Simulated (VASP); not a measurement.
Computed with PBEsol GGA, VASP's PBE PAW potentials (set 64) (plane waves; VASP).

VASP ran on this input.

### KPOINTS
```
Automatic mesh
0
gamma
  5 5 5
```

### INCAR
```
SYSTEM  =  K2S
PREC  =  Accurate; ENCUT  =  500; LREAL  =  .FALSE.
LASPH  =  .TRUE.
EDIFF  =  1E-6; NELM  =  100; ALGO  =  Normal
ISMEAR  =  0; SIGMA  =  0.05
GGA  =  PS
IBRION  =  2; NSW  =  40; ISIF  =  3
EDIFFG  =  -0.02
LWAVE  =  .FALSE.; LCHARG  =  .FALSE.
```

**POSCAR**
```
K2S
1
    0.0000000000     3.6674286020     3.6674286020
    3.6674286020     0.0000000000     3.6674286020
    3.6674286020     3.6674286020     0.0000000000
K S
2 1
Direct
  0.2500000000   0.2500000000   0.2500000000
  0.7500000000   0.7500000000   0.7500000000
  0.0000000000   0.0000000000   0.0000000000
```

POTCAR, in this order: K_sv S (PBE.64 set). Program: vasp_std.

The resulting files:

### OSZICAR
```
       N       E                     dE             d eps       ncg     rms          rms(c)
DAV:   1     0.148211089105E+03    0.14821E+03   -0.10992E+04   320   0.126E+03
DAV:   2     0.123780348187E+01   -0.14697E+03   -0.14434E+03   360   0.332E+02
DAV:   3    -0.109280987586E+02   -0.12166E+02   -0.12147E+02   592   0.742E+01
DAV:   4    -0.111859724483E+02   -0.25787E+00   -0.25779E+00   456   0.102E+01
DAV:   5    -0.111968048653E+02   -0.10832E-01   -0.10832E-01   512   0.136E+00    0.530E+00
DAV:   6    -0.993701780569E+01    0.12598E+01   -0.38810E+00   368   0.877E+00    0.480E+00
DAV:   7    -0.985767243942E+01    0.79345E-01   -0.96880E-01   408   0.380E+00    0.359E+00
DAV:   8    -0.987190356501E+01   -0.14231E-01   -0.26056E-01   384   0.235E+00    0.831E-01
DAV:   9    -0.985963442440E+01    0.12269E-01   -0.80989E-02   376   0.980E-01    0.468E-01
DAV:  10    -0.986312232593E+01   -0.34879E-02   -0.63113E-03   360   0.409E-01    0.103E-01
DAV:  11    -0.986330035054E+01   -0.17802E-03   -0.12364E-03   496   0.127E-01    0.908E-02
DAV:  12    -0.986349939870E+01   -0.19905E-03   -0.45891E-04   352   0.891E-02    0.490E-02
DAV:  13    -0.986349879756E+01    0.60114E-06   -0.84202E-06   408   0.140E-02
   1 F= -.98634988E+01 E0= -.98634988E+01  d E =-.986350E+01
```

OUTCAR:
```
------------------------ aborting loop because EDIFF is reached ----------------------------------------
  FORCE on cell =-STRESS in cart. coord.  units (eV):
  Direction    XX          YY          ZZ          XY          YZ          ZX
  --------------------------------------------------------------------------------------
  Total        0.0275318      0.0275318      0.0275318     -0.0000000     -0.0000000      0.0000000
  in kB        0.4471256      0.4471256      0.4471256     -0.0000000     -0.0000000      0.0000000
  external PRESSURE =       0.4471256 kB  Pullay stress =       0.0000000 kB
  volume of cell :       98.65
      direct lattice vectors                 reciprocal lattice vectors
     0.000000000  3.667428602  3.667428602    -0.136335306  0.136335306  0.136335306
     3.667428602  0.000000000  3.667428602     0.136335306 -0.136335306  0.136335306
     3.667428602  3.667428602  0.000000000     0.136335306  0.136335306 -0.136335306
  FREE ENERGIE OF THE ION-ELECTRON SYSTEM (eV)
  ---------------------------------------------------
  free  energy   TOTEN  =        -9.8634987976 eV

  energy  without entropy=       -9.8634987976  energy(sigma->0) =       -9.86349880

 reached required accuracy - stopping structural energy minimisation
```
(Selected blocks of OUTCAR.)

### OUTCAR
```
 val. band max:       -0.3637074823   @ k =  -0.4000   0.4000   0.0000

 cond. band min:       1.9948560256   @ k =   0.0000   0.0000   0.0000


 Fermi energy:        -0.0687369775

 k-point     1 :       0.0000    0.0000    0.0000
  band No.  band energies     occupation
      1     -29.3308      2.00000
      2     -29.2358      2.00000
      3     -13.0033      2.00000
      4     -13.0033      2.00000
      5     -13.0033      2.00000
      6     -12.7396      2.00000
      7     -12.7396      2.00000
      8     -12.7396      2.00000
      9      -9.9669      2.00000
     10      -0.5793      2.00000
     11      -0.5793      2.00000
     12      -0.5793      2.00000
     13       1.9949      0.00000
     14       5.0628      0.00000
     15       5.0628      0.00000
     16       7.1954      0.00000

 k-point     2 :       0.2000    0.0000    0.0000
  band No.  band energies     occupation
      1     -29.3213      2.00000
      2     -29.2445      2.00000
      3     -12.9960      2.00000
      4     -12.9816      2.00000
      5     -12.9816      2.00000
      6     -12.8089      2.00000
      7     -12.7681      2.00000
      8     -12.7681      2.00000
      9      -9.8804      2.00000
     10      -0.8115      2.00000
     11      -0.5293      2.00000
     12      -0.5293      2.00000
     13       2.7627      0.00000
     14       5.1373      0.00000
     15       5.1373      0.00000
     16       6.4242      0.00000

 k-point     3 :       0.4000    0.0000    0.0000
  band No.  band energies     occupation
      1     -29.2969      2.00000
      2     -29.2676      2.00000
      3     -13.0006      2.00000
      4     -12.9214      2.00000
      5     -12.9214      2.00000
      6     -12.8950      2.00000
      7     -12.8391      2.00000
      8     -12.8391      2.00000
      9      -9.7526      2.00000
     10      -0.9893      2.00000
     11      -0.4472      2.00000
     12      -0.4472      2.00000
     13       3.9513      0.00000
...
```

The compound is K2S in the antifluorite structure. It was relaxed first.
